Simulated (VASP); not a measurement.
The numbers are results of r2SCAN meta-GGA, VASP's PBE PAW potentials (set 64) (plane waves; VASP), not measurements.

Gaps are without spin-orbit coupling. The Al2O3 cell is a hypothetical low-density polymorph, not corundum, and the SiGe cell is a hypothetical ordered hexagonal crystal, not the usual cubic alloy.

Q: Order these relaxed crystals by band gap, smallest first: RbCaH3, Pm-3m (221); SiO2, Pbcn (60); Al2O3, Pnnm (58); SiGe, P6_3mc (186).

A: SiGe, P6_3mc (186) (0.66 eV), RbCaH3, Pm-3m (221) (3.76 eV), Al2O3, Pnnm (58) (4.10 eV), SiO2, Pbcn (60) (6.73 eV)
